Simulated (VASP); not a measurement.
OSZICAR of a VASP run on CoSb3 (space group Im-3):

File OSZICAR:
```
       N       E                     dE             d eps       ncg     rms          rms(c)
DAV:   1     0.477115911970E+03    0.47712E+03   -0.25179E+04   920   0.950E+02
DAV:   2    -0.291873797250E+02   -0.50630E+03   -0.49160E+03   944   0.269E+02
DAV:   3    -0.817627876877E+02   -0.52575E+02   -0.49711E+02  1152   0.924E+01
DAV:   4    -0.841870649059E+02   -0.24243E+01   -0.23902E+01  1088   0.207E+01
DAV:   5    -0.842944245408E+02   -0.10736E+00   -0.10710E+00  1230   0.444E+00    0.200E+01
DAV:   6    -0.969541090930E+02   -0.12660E+02   -0.11537E+02  1268   0.101E+02    0.336E+01
DAV:   7    -0.806041255609E+02    0.16350E+02   -0.58326E+01  1260   0.869E+01    0.111E+01
DAV:   8    -0.811961147992E+02   -0.59199E+00   -0.92260E+00  1157   0.114E+01    0.655E+00
DAV:   9    -0.807967159672E+02    0.39940E+00   -0.15830E+00  1259   0.114E+01    0.192E+00
DAV:  10    -0.808041278571E+02   -0.74119E-02   -0.68693E-02  1040   0.131E+00    0.137E+00
DAV:  11    -0.808037017453E+02    0.42611E-03   -0.12936E-02  1018   0.402E-01    0.439E-01
DAV:  12    -0.808039632167E+02   -0.26147E-03   -0.40703E-03  1287   0.513E-01    0.154E-01
DAV:  13    -0.808043464223E+02   -0.38321E-03   -0.99195E-04   962   0.167E-01    0.860E-02
DAV:  14    -0.808043962621E+02   -0.49840E-04   -0.35940E-04  1197   0.145E-01    0.371E-02
DAV:  15    -0.808044227509E+02   -0.26489E-04   -0.71248E-05   947   0.292E-02    0.298E-02
DAV:  16    -0.808044240940E+02   -0.13431E-05   -0.33922E-06   958   0.706E-03    0.170E-02
DAV:  17    -0.808044255120E+02   -0.14180E-05   -0.13628E-06   632   0.432E-03    0.487E-03
DAV:  18    -0.808044255488E+02   -0.36869E-07   -0.75989E-07   564   0.695E-03
   1 F= -.80804426E+02 E0= -.80787328E+02  d E =-.341951E-01
```

Q: Which electronic solver shows in the log?

A: It is blocked Davidson (ALGO = Normal, or the opening steps of other solvers). The INCAR had ALGO = Normal.

Q: How was spin treated?

A: Without spin polarisation: there is no mag entry.

Q: Can the final energy be trusted as converged?

A: The calculation finished and met its thresholds. It stopped with EDIFF = 1E-6, NELM = 100 (PBE GGA, plane waves, VASP's PBE PAW potentials (set 64)).

The structure comes from a computed database's CoSb3 entry; how it stands against other phases isn't given here. The cell was not relaxed at this level. The run is not spin-polarised, so no magnetic state was tried.
